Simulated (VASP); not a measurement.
# Mn2B: convergence with the k-mesh and speed settings

A convergence test on Mn2B: the k-mesh and speed settings. The series runs use r2SCAN. The k-mesh tried: 2 2 2; 3 3 3; 4 4 4; 5 5 5; 6 6 6; 8 8 8; 10 10 10; 13 13 13. The speed settings tried: KPAR = 1, NCORE = 1; KPAR = 1, NCORE = 2; KPAR = 1, NCORE = 8; KPAR = 2, NCORE = 1; KPAR = 2, NCORE = 4; KPAR = 8, NCORE = 1; LREAL = Auto; NSIM = 1; NSIM = 8; ALGO = Fast; ISYM = 0; PREC = Normal; LPLANE = .FALSE.. The start is a cell from a database of measured crystal structures.

Main program and level: VASP 6.6.1; r2SCAN, spin-polarised from a ferromagnetic start; plane waves and PAW (Mn_pv, B).

## 1. The starting structure

Symmetry: I4/mcm, No. 140, tetragonal system. The conventional cell has a = 5.148 Å, b = 5.148 Å, c = 4.208 Å, α = 90.00°, β = 90.00°, γ = 90.00°. Nearest to Mn lie 4 B at 2.20 Å and 3 Mn at 2.37 to 2.46 Å. Nearest to B lie 2 B at 2.10 Å and 8 Mn at 2.20 Å. Farther neighbours are not listed.

Structure file:

```cif
data_structure
_symmetry_space_group_name_H-M 'P 1'
_symmetry_Int_Tables_number 1
_cell_length_a 4.2045
_cell_length_b 4.2045
_cell_length_c 4.2045
_cell_angle_alpha 104.502
_cell_angle_beta 104.502
_cell_angle_gamma 119.945
_cell_volume 55.76
loop_
_atom_site_label
_atom_site_type_symbol
_atom_site_fract_x
_atom_site_fract_y
_atom_site_fract_z
_atom_site_occupancy
Mn1 Mn 0.66300 0.16300 0.82600 1
Mn2 Mn 0.16300 0.33700 0.50000 1
Mn3 Mn 0.33700 0.83700 0.17400 1
Mn4 Mn 0.83700 0.66300 0.50000 1
B5 B 0.25000 0.25000 0.00000 1
B6 B 0.75000 0.75000 0.00000 1
```

## 2. K-mesh: 2 2 2

The sum over the zone converges with the mesh, fast for insulators and slowly for metals. r2SCAN adds the kinetic-energy density, costs more than a GGA and is run with LASPH.

Input file INCAR:

```
SYSTEM = Mn2B
PREC = Accurate
ENCUT = 420
EDIFF = 1E-06
NELM = 100
ISMEAR = -1
SIGMA = 0.05
LREAL = .FALSE.
ALGO = Normal
METAGGA = R2SCAN
LASPH = .TRUE.
NBANDS = 48
ISPIN = 2
MAGMOM = 4 4 4 4 0 0
LMAXMIX = 4
LORBIT = 11
LWAVE = .FALSE.
LCHARG = .FALSE.
NCORE = 8
ISIF = 2
```

Input file POSCAR:

```
Mn2B
1.0
   -2.5740000000      2.5740000000      2.1040000000
    2.5740000000     -2.5740000000      2.1040000000
    2.5740000000      2.5740000000     -2.1040000000
Mn B
4 2
Direct
    0.6630000000      0.1630000000      0.8260000000
    0.1630000000      0.3370000000      0.5000000000
    0.3370000000      0.8370000000      0.1740000000
    0.8370000000      0.6630000000      0.5000000000
    0.2500000000      0.2500000000      0.0000000000
    0.7500000000      0.7500000000      0.0000000000
```

Input file KPOINTS:

```
Automatic mesh
0
Gamma
2 2 2
0 0 0
```

Potentials, in the order of the species: Mn_pv and B (PBE family, release 64).

Run with:

```sh
> mpirun -np 8 vasp_std
```

Log:

```text
[banner, memory and clock lines left out]
running    8 mpi-ranks, on    1 nodes
 distrk:  each k-point on    8 cores,    1 groups
 distr:  one band on    8 cores,    1 groups

 POSCAR found type information on POSCAR MnB
 POSCAR found :  2 types and       6 ions
|                                                                             |
|           W    W    AA    RRRRR   N    N  II  N    N   GGGG   !!!           |
|           W    W   A  A   R    R  NN   N  II  NN   N  G    G  !!!           |
|           W    W  A    A  R    R  N N  N  II  N N  N  G       !!!           |
|           W WW W  AAAAAA  RRRRR   N  N N  II  N  N N  G  GGG   !            |
|           WW  WW  A    A  R   R   N   NN  II  N   NN  G    G                |
|           W    W  A    A  R    R  N    N  II  N    N   GGGG   !!!           |
|                                                                             |
|     For optimal performance we recommend to set                             |
|       NCORE = 2 up to number-of-cores-per-socket                            |
|     NCORE specifies how many cores store one orbital (NPAR=cpu/NCORE).      |
|     This setting can greatly improve the performance of VASP for DFT.       |
|     The default, NCORE=1 might be grossly inefficient on modern             |
|     multi-core architectures or massively parallel machines. Do your        |
|     Unfortunately you need to use the default for GW and RPA                |
|     calculations (for HF NCORE is supported but not extensively tested      |
|     yet).                                                                   |
|                                                                             |

|                                                                             |
|               ----> ADVICE to this user running VASP <----                  |
|                                                                             |
|     You enforced a specific xc type in the INCAR file but a different       |
|     [... a line on the potential file left out ...]
|     I HOPE YOU KNOW WHAT YOU ARE DOING!                                     |
|                                                                             |

 LDA part: xc-table for (None), standard interpolation
 POSCAR, INCAR and KPOINTS ok, starting setup
 FFT: planning ... GRIDC
 FFT: planning ... GRID_SOFT
 FFT: planning ... GRID
 WAVECAR not read
 entering main loop
       N       E                     dE             d eps       ncg     rms          rms(c)
DAV:   1     0.641459381099E+03    0.64146E+03   -0.27597E+04   784   0.145E+03
DAV:   2    -0.425589531224E+02   -0.68402E+03   -0.64006E+03   768   0.450E+02
DAV:   3    -0.897737192094E+02   -0.47215E+02   -0.45502E+02   848   0.133E+02
DAV:   4    -0.905216672271E+02   -0.74795E+00   -0.74671E+00   824   0.175E+01
DAV:   5    -0.905326382100E+02   -0.10971E-01   -0.10971E-01   856   0.208E+00    0.445E+01
DAV:   6    -0.759375886354E+02    0.14595E+02   -0.46268E+01   864   0.719E+01    0.227E+01
DAV:   7    -0.749450349968E+02    0.99255E+00   -0.90341E+00   864   0.264E+01    0.902E+00
DAV:   8    -0.750065764099E+02   -0.61541E-01   -0.34991E-01   800   0.316E+00    0.362E+00
DAV:   9    -0.749813877532E+02    0.25189E-01   -0.86623E-02   848   0.251E+00    0.123E+00
DAV:  10    -0.749854709825E+02   -0.40832E-02   -0.18541E-02   824   0.967E-01    0.424E-01
DAV:  11    -0.749866792453E+02   -0.12083E-02   -0.18159E-03   840   0.307E-01    0.222E-01
DAV:  12    -0.749869491047E+02   -0.26986E-03   -0.30924E-04   800   0.108E-01    0.103E-01
DAV:  13    -0.749870587071E+02   -0.10960E-03   -0.62155E-05   832   0.434E-02    0.379E-02
DAV:  14    -0.749870526802E+02    0.60269E-05   -0.37483E-05   848   0.350E-02    0.138E-02
DAV:  15    -0.749870470666E+02    0.56137E-05   -0.99179E-06   752   0.170E-02    0.649E-03
DAV:  16    -0.749870498204E+02   -0.27538E-05   -0.80115E-07   472   0.702E-03    0.331E-03
DAV:  17    -0.749870482049E+02    0.16155E-05   -0.11385E-07   416   0.260E-03    0.942E-04
DAV:  18    -0.749870492651E+02   -0.10602E-05   -0.25444E-08   408   0.127E-03    0.328E-04
DAV:  19    -0.749870488511E+02    0.41401E-06   -0.44012E-09   408   0.553E-04
   1 F= -.74987049E+02 E0= -.74971274E+02  d E =-.315499E-01  mag=     7.4992
```

Run time: 10 s. Hardware: 8 MPI ranks of Intel Xeon 6975P-C (Granite Rapids), shared host; peak memory 0.89 GiB; 78 s of CPU time.

Lines that name or quote the potential files are left out of all logs, and their timing lines are given in words.

OUTCAR, selected parts (step 2):

```text
ion  position               nearest neighbor table
   1  0.663  0.163  0.826-   5 2.20   6 2.20   5 2.20   6 2.20   3 2.37   3 2.46   3 2.46   2 2.69
                             4 2.69   4 2.69   2 2.69   2 2.73   4 2.73   4 2.73   2 2.73
   2  0.163  0.337  0.500-   6 2.20   5 2.20   5 2.20   6 2.20   4 2.37   4 2.46   4 2.46   1 2.69
                             3 2.69   1 2.69   3 2.69   1 2.73   3 2.73   3 2.73   1 2.73
   3  0.337  0.837  0.174-   5 2.20   6 2.20   5 2.20   6 2.20   1 2.37   1 2.46   1 2.46   4 2.69
                             2 2.69   2 2.69   4 2.69   4 2.73   2 2.73   4 2.73   2 2.73
   4  0.837  0.663  0.500-   5 2.20   6 2.20   6 2.20   5 2.20   2 2.37   2 2.46   2 2.46   1 2.69
                             3 2.69   1 2.69   3 2.69   1 2.73   3 2.73   1 2.73   3 2.73
   5  0.250  0.250  0.000-   6 2.10   6 2.10   1 2.20   3 2.20   3 2.20   4 2.20   2 2.20   4 2.20
                             1 2.20   2 2.20
   6  0.750  0.750  0.000-   5 2.10   5 2.10   1 2.20   3 2.20   4 2.20   3 2.20   4 2.20   1 2.20
                             2 2.20   2 2.20

  LATTYP: Found a body centered tetragonal cell.
 ALAT       =     5.1480000000
 C/A-ratio  =     0.8174048174

 Subroutine GETGRP returns: Found 16 space group operations
 (whereof  8 operations were pure point group operations)

The static configuration has the point symmetry C_4h.
 The point group associated with its full space group is D_4h.

 Found      4 irreducible k-points:

   k-points           NKPTS =      4   k-points in BZ     NKDIM =      4   number of bands    NBANDS=     48

   dimension x,y,z NGX =    28 NGY =   28 NGZ =   28
   dimension x,y,z NGXF=    56 NGYF=   56 NGZF=   56

   ENCUT  =  420.0 eV  30.87 Ry    5.56 a.u.   7.03  7.03  7.03*2*pi/ulx,y,z

   NELECT =      58.0000    total number of electrons

 k-points in reciprocal lattice and weights: Automatic mesh
   0.00000000  0.00000000  0.00000000       0.125
   0.50000000  0.00000000  0.00000000       0.500
   0.50000000  0.50000000  0.00000000       0.250
   0.50000000  0.50000000  0.50000000       0.125

 average (electrostatic) potential at core
       1 -70.0262       2 -70.0262       3 -70.0262       4 -70.0262       5 -23.7726
       6 -23.7726

 E-fermi :   9.7680

 spin component 1
 k-point     1 :       0.0000    0.0000    0.0000
  band No.  band energies     occupation
    ...
     28       8.3171      1.00000
     29       8.3172      1.00000
     30       8.7169      1.00000
     31       9.4518      0.99821
     32       9.4518      0.99821
     33       9.9885      0.01201
     34      10.8739      0.00000
     35      12.1001      0.00000
     36      12.1002      0.00000
     37      13.8820      0.00000
    ...

 k-point     2 :       0.5000    0.0000    0.0000
  band No.  band energies     occupation
    ...
     30       9.2315      0.99998
     31       9.4640      0.99772
     32       9.4640      0.99772
     33       9.6812      0.85000
     34       9.6812      0.84998
     35      10.1452      0.00053
     36      10.1452      0.00053
     37      12.6589      0.00000
     38      12.6589      0.00000
     39      16.7836      0.00000
    ...

 k-point     3 :       0.5000    0.5000    0.0000
  band No.  band energies     occupation
    ...
     28       8.4133      1.00000
     29       8.5423      1.00000
     30       8.8021      1.00000
     31       9.2026      0.99999
     32       9.6201      0.95060
     33      10.0136      0.00730
     34      10.0415      0.00419
     35      11.2766      0.00000
     36      11.6975      0.00000
     37      12.3490      0.00000
    ...

 k-point     4 :       0.5000    0.5000    0.5000
  band No.  band energies     occupation
    ...
     28       7.9252      1.00000
     29       8.5605      1.00000
     30       8.5606      1.00000
     31       9.1195      1.00000
     32       9.8603      0.13624
     33       9.8605      0.13576
     34      10.0359      0.00469
     35      10.1227      0.00083
     36      10.1492      0.00049
     37      10.1493      0.00049
    ...

 spin component 2
 k-point     1 :       0.0000    0.0000    0.0000
  band No.  band energies     occupation
    ...
     20       7.5089      1.00000
     21       7.5089      1.00000
     22       7.6823      1.00000
     23       7.6823      1.00000
     24       8.1302      1.00000
     25      10.1167      0.00093
     26      10.4640      0.00000
     27      10.7612      0.00000
     28      11.0492      0.00000
     29      11.0493      0.00000
    ...

 k-point     2 :       0.5000    0.0000    0.0000
  band No.  band energies     occupation
    ...
     22       8.2156      1.00000
     23       8.5879      1.00000
     24       8.5879      1.00000
     25       9.0455      1.00000
     26       9.0456      1.00000
     27      10.9979      0.00000
     28      10.9979      0.00000
     29      11.7613      0.00000
     30      11.7613      0.00000
     31      12.1649      0.00000
    ...

  Total       -0.4262772     -0.4262772     -2.2903891      0.0000000      0.0000000      0.0000000
  in kB      -12.2484140    -12.2484140    -65.8107793      0.0000000      0.0000000      0.0000000
  external PRESSURE =     -30.1025358 kB  Pullay stress =       0.0000000 kB

  energy-cutoff  :      420.00
  volume of cell :       55.76
      direct lattice vectors                 reciprocal lattice vectors
    -2.574000000  2.574000000  2.104000000     0.000000000  0.194250194  0.237642586
     2.574000000 -2.574000000  2.104000000     0.194250194  0.000000000  0.237642586
     2.574000000  2.574000000 -2.104000000     0.194250194  0.194250194  0.000000000

 POSITION                                       TOTAL-FORCE (eV/Angst)
 -----------------------------------------------------------------------------------
      0.83912      3.41312     -0.00000         0.221154      0.221154     -0.000000
      1.73488      0.83912      0.00000        -0.221154      0.221154     -0.000000
      1.73488     -0.83912      2.10400        -0.221154     -0.221154      0.000000
      0.83912      1.73488      2.10400         0.221154     -0.221154     -0.000000
      0.00000      0.00000      1.05200         0.000000      0.000000     -0.000000
      0.00000      0.00000      3.15600         0.000000      0.000000     -0.000000
 -----------------------------------------------------------------------------------
    total drift:                                0.000000     -0.000000     -0.000000

  FREE ENERGIE OF THE ION-ELECTRON SYSTEM (eV)
  ---------------------------------------------------
  free  energy   TOTEN  =       -74.9870488511 eV

  energy  without entropy=      -74.9554989078  energy(sigma->0) =      -74.97127388

 total charge
# of ion       s       p       d       tot
------------------------------------------
    1        0.402   6.442   5.116  11.960
    2        0.402   6.442   5.116  11.960
    3        0.402   6.442   5.116  11.960
    4        0.402   6.442   5.116  11.960
    5        0.699   1.142   0.000   1.840
    6        0.699   1.142   0.000   1.840
--------------------------------------------------
tot          3.005  28.051  20.463  51.519

 magnetization (x)
# of ion       s       p       d       tot
------------------------------------------
    1       -0.002  -0.014   2.006   1.990
    2       -0.002  -0.014   2.006   1.990
    3       -0.002  -0.014   2.006   1.990
    4       -0.002  -0.014   2.006   1.990
    5       -0.042  -0.130   0.000  -0.172
    6       -0.042  -0.130   0.000  -0.172
--------------------------------------------------
tot         -0.092  -0.316   8.024   7.616

[... 2 further parts left out ...]
```

The magnetic state follows from one typed start and may not be the lowest. SCAN-type functionals tend to overstate the moments of itinerant magnets. The PAW data sets were made with PBE, which is usual practice but a small mismatch for other functionals.

This step gave:

| Property | Result |
| --- | --- |
| SCF cycles | 19 |
| electrons | 58 |
| bands | 48 |
| irreducible k-points | 4 |
| symmetry operations | 16 |
| free energy (TOTEN) | -74.9870 eV |
| energy at zero smearing | -74.9713 eV |
| Fermi energy | 9.768 eV |
| pressure | -3.010 GPa |
| moment of the cell, from the last line of the log | 7.499 μB |
| metallic | yes |

Spin moment in the PAW sphere by atom:

```
atom  spin moment in the PAW sphere (μB)
 Mn1                                1.99
 Mn2                                1.99
 Mn3                                1.99
 Mn4                                1.99
  B5                               -0.17
  B6                               -0.17
```

The series starts at -12.4952 eV an atom and -3.01 GPa, after 19 cycles in 10 s.

## 3. K-mesh: 3 3 3

Changes to INCAR since step 2:

```diff
@@ -18,3 +18,4 @@
 LCHARG = .FALSE.
-NCORE = 8
+KPAR = 2
+NCORE = 4
 ISIF = 2
```

POSCAR is that of step 2.

Input file KPOINTS:

```
Automatic mesh
0
Gamma
3 3 3
0 0 0
```

Run with:

```sh
> mpirun -np 8 vasp_std
```

Log:

```text
[banner, memory and clock lines left out]
running    8 mpi-ranks, on    1 nodes
[...]
[... a notice as in an earlier step ...]

 LDA part: xc-table for (None), standard interpolation
 POSCAR, INCAR and KPOINTS ok, starting setup
[...]
entering main loop
       N       E                     dE             d eps       ncg     rms          rms(c)
DAV:   1     0.641471747877E+03    0.64147E+03   -0.27529E+04  1160   0.146E+03
DAV:   2    -0.432187012588E+02   -0.68469E+03   -0.64077E+03  1160   0.457E+02
DAV:   3    -0.899286281319E+02   -0.46710E+02   -0.45200E+02  1304   0.133E+02
DAV:   4    -0.906665342690E+02   -0.73791E+00   -0.73669E+00  1216   0.174E+01
[...]
DAV:  15    -0.750246032022E+02   -0.37128E-05   -0.16406E-06   944   0.824E-03    0.302E-03
DAV:  16    -0.750246045461E+02   -0.13439E-05   -0.34285E-07   576   0.419E-03    0.108E-03
DAV:  17    -0.750246042075E+02    0.33862E-06   -0.43896E-08   576   0.146E-03
   1 F= -.75024604E+02 E0= -.75013508E+02  d E =-.221929E-01  mag=     7.1791
```

Wall time 10 s (8 MPI ranks); peak memory 1 GiB.

Parts of OUTCAR (step 3):

```text
  Total       -1.6863898     -1.6863898     -2.3955135      0.0000000      0.0000000      0.0000000
  in kB      -48.4557962    -48.4557962    -68.8313656      0.0000000      0.0000000      0.0000000
  external PRESSURE =     -55.2476526 kB  Pullay stress =       0.0000000 kB

 POSITION                                       TOTAL-FORCE (eV/Angst)
 -----------------------------------------------------------------------------------
      0.83912      3.41312     -0.00000         0.256982      0.256982     -0.000000
      1.73488      0.83912      0.00000        -0.256982      0.256982      0.000000
      1.73488     -0.83912      2.10400        -0.256982     -0.256982      0.000000
      0.83912      1.73488      2.10400         0.256982     -0.256982     -0.000000
      0.00000      0.00000      1.05200        -0.000000      0.000000     -0.000000
      0.00000      0.00000      3.15600        -0.000000      0.000000     -0.000000
 -----------------------------------------------------------------------------------
    total drift:                                0.000000     -0.000000     -0.000000

  FREE ENERGIE OF THE ION-ELECTRON SYSTEM (eV)
  ---------------------------------------------------
  free  energy   TOTEN  =       -75.0246042075 eV

  energy  without entropy=      -75.0024113013  energy(sigma->0) =      -75.01350775

 magnetization (x)
# of ion       s       p       d       tot
------------------------------------------
    1       -0.003  -0.020   1.953   1.931
    2       -0.003  -0.020   1.953   1.931
    3       -0.003  -0.020   1.953   1.931
    4       -0.003  -0.020   1.953   1.931
    5       -0.044  -0.146   0.000  -0.190
    6       -0.044  -0.146   0.000  -0.190
--------------------------------------------------
tot         -0.099  -0.372   7.814   7.343

[... 1 part as in an earlier step ...]

[... 2 further parts left out ...]
[key lines of the parts left out:]
E-fermi :   9.8481
```

Against the run before the energy moves by -7.04 meV an atom and the pressure by -2.51 GPa, after 17 cycles in 10 s.

[end of part 1 of 5]

[Lines on the potential files, build, host, timing and source positions are cut from VASP's logs without a mark.]

[Logs are printed without paths, hosts, clocks, repeated set-up lines and the standing remarks that a program may print on its own settings, such as how far it seeks lower states.]

[Hosts, paths, dates, database ids (printed as entryN), source tags and the programs' standing remarks are cut or masked in the printed files.]

[A measured line is paired with the nearest computed mode of its activity, which favours agreement.]

[In band tables of VASP the shares of atoms and orbitals are scaled to a sum of 1 inside the atoms' spheres.]
